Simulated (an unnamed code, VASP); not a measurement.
# SiTe2: VASP beside the unnamed code, part 2 of 2

Aim: how closely do two programs agree when they are given the same cell, functional and k mesh? Of the first pair: The structure shown is the start of the unnamed-code relaxation below; VASP solves that cell, so the two are compared at the walk's first step.

VASP 6.6.1 and the unnamed code.

So far. Step 3 (VASP: single point, PBE, start cell, pair 1): The run ends at a pressure of -0.40 GPa, with forces up to 0.029 eV/Å.

### Step 6. VASP: single point, PBE, relaxed atoms in a fixed cell, pair 2

Level of this step: PBE; plane waves and PAW (Si, Te) (VASP).

The same cell, functional, mesh and smearing now go to VASP, with its own data sets.

INCAR reads:

```
SYSTEM = SiTe2
PREC = Accurate
ENCUT = 400
EDIFF = 1E-06
NELM = 120
ISMEAR = 1
SIGMA = 0.2
LREAL = .FALSE.
ALGO = Normal
GGA = PE
NBANDS = 14
LORBIT = 11
LWAVE = .FALSE.
LCHARG = .FALSE.
ISIF = 2
LDIPOL = .TRUE.
IDIPOL = 3
DIPOL = 0.5 0.5 0.323
LVHAR = .TRUE.
LASPH = .TRUE.
GGA_COMPAT = .FALSE.
NELMDL = -8
KPAR = 2
```

POSCAR reads:

```
SiTe2
1.0
    3.7569433020      0.0000000000      0.0000000000
   -1.8784716510      3.0986746096      0.0000000000
    0.0000000000      0.0000000000     31.0000000000
Si Te
1 2
Direct
    0.3297104574      0.6594209148      0.3225806452
    0.6684781046      0.3369562093      0.3831298234
    0.6684781046      0.3369562093      0.2620314670
```

KPOINTS reads:

```
Automatic mesh
0
Gamma
15 15 1
0 0 0
```

The projector-augmented-wave data sets are Si and Te (PBE family, release 64).

On the command line:

```sh
$ mpirun -np 2 vasp_std
```

Numbers of over 12 decimals in the logs are rounded to 6 here.

The log of the run:

```text
[... set-up lines as in an earlier step ...]
 entering main loop
       N       E                     dE             d eps       ncg     rms          rms(c)
DAV:   1     0.930865042274E+02    0.93087E+02   -0.38470E+03  1792   0.617E+02
DAV:   2    -0.173888571883E+01   -0.94825E+02   -0.87917E+02  2912   0.117E+02
DAV:   3    -0.105988967168E+02   -0.88600E+01   -0.87092E+01  2384   0.438E+01
DAV:   4    -0.108513113561E+02   -0.25241E+00   -0.25202E+00  2402   0.929E+00
[...]
DAV:  22    -0.107858157582E+02   -0.12141E-05   -0.23920E-08  1786   0.434E-04    0.129E-04
DAV:  23    -0.107858170772E+02   -0.13191E-05   -0.20318E-08  1716   0.413E-04    0.807E-05
DAV:  24    -0.107858176547E+02   -0.57744E-06   -0.71042E-09  1684   0.269E-04
   1 F= -.10785818E+02 E0= -.10787762E+02  d E =0.583365E-02
```

Parts of OUTCAR (step 6):

```text
  Total       -1.4886708     -1.0009458      0.0136524      0.0000000      0.0000000      0.0000000
  in kB       -6.6090181     -4.4437421      0.0606105      0.0000000      0.0000000      0.0000000
  external PRESSURE =      -3.6640499 kB  Pullay stress =       0.0000000 kB

 POSITION                                       TOTAL-FORCE (eV/Angst)
 -----------------------------------------------------------------------------------
     -0.00000      2.04333     10.00000         0.000000     -0.000411      0.000000
      1.87847      1.04412     11.87702         0.000000      0.000205      0.006491
      1.87847      1.04412      8.12298         0.000000      0.000205     -0.006491
 -----------------------------------------------------------------------------------
    total drift:                                0.000001      0.000049      0.000021

  FREE ENERGIE OF THE ION-ELECTRON SYSTEM (eV)
  ---------------------------------------------------
  free  energy   TOTEN  =       -10.7858176547 eV

  energy  without entropy=      -10.7916513034  energy(sigma->0) =      -10.78776220

[... 2 parts as in an earlier step ...]

[... 1 further part left out ...]
[key lines of the parts left out:]
E-fermi :  -2.4828
```

The run ends at a pressure of -0.37 GPa, with forces up to 0.0065 eV/Å.

### Step 7. Comparison

What differs besides the data sets and the points named for the pairs above, as far as they apply: the data sets hold 36 valence electrons in the unnamed code (on its PAW soft_1 files) and 16 in VASP. Total energies have different zeros and are not compared.

The largest component of a force difference here is 6 meV/Å. Where the cell holds vacuum, a pressure given here is an average over it and none of the material.

### Step 8. The unnamed code: relaxation, PBE

The two programs are compared at the cell with which this relaxation starts, whose forces are those of its first step.

The structure compared here is the start of the unnamed-code relaxation; VASP solves that cell, so the two are compared at the walk's first step.

input.yaml reads:

```yaml
crystal:
  lattice:
    - [3.6496020648, 0.0, 0.0]
    - [-1.8248010324, 3.0986746096, 0.0]
    - [0.0, 0.0, 31.0]
  atoms:
    - { symbol: Si, position: [0.3319411298, 0.6638822596, 0.3225806452] }
    - { symbol: Te, position: [0.6673627684, 0.3347255369, 0.3837934798] }
    - { symbol: Te, position: [0.6673627684, 0.3347255369, 0.2613678106] }
  periodic: [true, true, false]
kpoints:
  mp_grid: { grid: [15, 15, 1] }
hamiltonian:
  xc: pbe
  pseudopotentials: { kind: paw, paw: { folder: soft_1 } }
scf:
  occupations: { method: methfessel_paxton, width: 0.2 }
output:
  forces: true
  stress: true
  eigenvalues: true
relax:
  adjacent_minimum: "off"
  f_tol: 0.001
  max_steps: 60
```

On the command line:

```sh
$ dft run input.yaml --threads 4 --pin off --max-ram 16384MiB --backend cpu --events-out ev --progress --plain --runs-dir out
```

The log of the run:

```text
[...]
Crystal: 3 atoms, lattice volume = 350.577 Å³
Basis set: ecut = 420 eV, 6735 PW (Γ), exchange–correlation on 50×50×432 points (8 copies of the dense FFT grid, shifted against one another)
Bands: 22, of which v1, the nominal top of the filled ones, is band 18 counted from 1 (17 counted from 0)
Symmetry: 4 space group operations
[...]
--- Relaxed structure (6 steps of the walk, 6 accepted, 0 SCFs on fresh bases) ---
  F+E_penalty+E_count = -14595.02895393 eV   max|allowed force component| = 2.520e-4 eV/Å
  cell:  # Å, volume = 350.5768 Å³
    - [3.6496020648, 0.0, 0.0]
    - [-1.8248010324, 3.0986746096, 0.0]
    - [0.0, 0.0, 31.0]
  atoms:
    - { symbol: Si, position: [0.331179, 0.662359, 0.3225806452] }
    - { symbol: Te, position: [0.667744, 0.335487, 0.383650] }
    - { symbol: Te, position: [0.667744, 0.335487, 0.261512] }
[key lines of the parts left out:]
SCF converged after 2 iterations
Free energy (F): -14595.028954 eV
Fermi energy:    -4.942951 eV
P = ½ c Tr σ = -0.7779 N/m
```

Elapsed: 60 s, on 4 threads of Arm Neoverse V2, shared host; peak memory 0.89 GiB.

### Step 9. VASP: single point, PBE, start cell, pair 3

The same cell, functional, mesh and smearing now go to VASP, with its own data sets.

INCAR is that of step 6.

POSCAR reads:

```
SiTe2
1.0
    3.6496020648      0.0000000000      0.0000000000
   -1.8248010324      3.0986746096      0.0000000000
    0.0000000000      0.0000000000     31.0000000000
Si Te
1 2
Direct
    0.3319411134      0.6638822268      0.3225806452
    0.6673628455      0.3347256910      0.3837934839
    0.6673628455      0.3347256910      0.2613678065
```

KPOINTS is that of step 6.

On the command line:

```sh
$ mpirun -np 2 vasp_std
```

The log of the run:

```text
[... set-up lines as in an earlier step ...]
 entering main loop
       N       E                     dE             d eps       ncg     rms          rms(c)
DAV:   1     0.942104785192E+02    0.94210E+02   -0.38539E+03  1792   0.619E+02
DAV:   2    -0.178802620219E+01   -0.95999E+02   -0.88268E+02  2912   0.118E+02
DAV:   3    -0.106395680252E+02   -0.88515E+01   -0.86752E+01  2398   0.440E+01
DAV:   4    -0.108928359513E+02   -0.25327E+00   -0.25288E+00  2512   0.927E+00
[...]
DAV:  22    -0.108161110350E+02   -0.17275E-05   -0.43593E-08  1750   0.599E-04    0.185E-04
DAV:  23    -0.108161127267E+02   -0.16916E-05   -0.26497E-08  1644   0.470E-04    0.161E-04
DAV:  24    -0.108161130067E+02   -0.28003E-06   -0.34796E-09  1718   0.189E-04
   1 F= -.10816113E+02 E0= -.10816809E+02  d E =0.208757E-02
```

Parts of OUTCAR (step 9):

```text
  Total       -0.6222470     -0.5582606     -0.0961166      0.0000000      0.0000000      0.0000000
  in kB       -2.8437422     -2.5513165     -0.4392644      0.0000000      0.0000000      0.0000000
  external PRESSURE =      -1.9447744 kB  Pullay stress =       0.0000000 kB

 POSITION                                       TOTAL-FORCE (eV/Angst)
 -----------------------------------------------------------------------------------
      0.00000      2.05715     10.00000        -0.000000     -0.017007      0.000000
      1.82480      1.03721     11.89760         0.000000      0.008503     -0.022088
      1.82480      1.03721      8.10240         0.000000      0.008503      0.022088
 -----------------------------------------------------------------------------------
    total drift:                                0.000000     -0.000183      0.000024

  FREE ENERGIE OF THE ION-ELECTRON SYSTEM (eV)
  ---------------------------------------------------
  free  energy   TOTEN  =       -10.8161130067 eV

  energy  without entropy=      -10.8182005742  energy(sigma->0) =      -10.81680886

[... 1 part as in an earlier step ...]

[... 2 further parts left out ...]
[key lines of the parts left out:]
E-fermi :  -2.3064
```

The run ends at a pressure of -0.19 GPa, with forces up to 0.024 eV/Å.

### Step 10. Comparison

What differs besides the data sets and the points named for the pairs above, as far as they apply: the data sets hold 36 valence electrons in the unnamed code (on its PAW soft_1 files) and 16 in VASP. Total energies have different zeros and are not compared.

The largest component of a force difference here is 7 meV/Å. Where the cell holds vacuum, a pressure given here is an average over it and none of the material.

### Step 11. Summary of results

| Item | Value |
| --- | --- |
| r.m.s. force difference (single point, PBE, start cell, pair 1) | 2.9 meV/Å |
| r.m.s. force difference (single point, PBE, relaxed atoms in a fixed cell, pair 2) | 3.0 meV/Å |
| r.m.s. force difference (single point, PBE, start cell, pair 3) | 3.4 meV/Å |

**Reading.** The r.m.s. force difference is 3.4 meV/Å (single point, PBE, start cell, pair 3), within the 12 meV/Å picked in this series as the mark of a large difference. The data sets hold unlike numbers of valence electrons (36 in the unnamed code and 16 in VASP), so part of the differences may come from the potentials. 7 further pairs of this series are not shown here. Such differences can come from data sets, numerical settings and the points named under the comparisons, not from the functional's error against experiment.

[Lines on the potential files, build, host, timing and source positions are cut from VASP's logs without a mark.]

[Logs are printed without paths, hosts, clocks, repeated set-up lines and the standing remarks that a program may print on its own settings, such as how far it seeks lower states.]

[Hosts, paths, dates, database ids (printed as entryN), source tags and the programs' standing remarks are cut or masked in the printed files.]

[VASP runs that did not converge can be left out without a line of their own.]
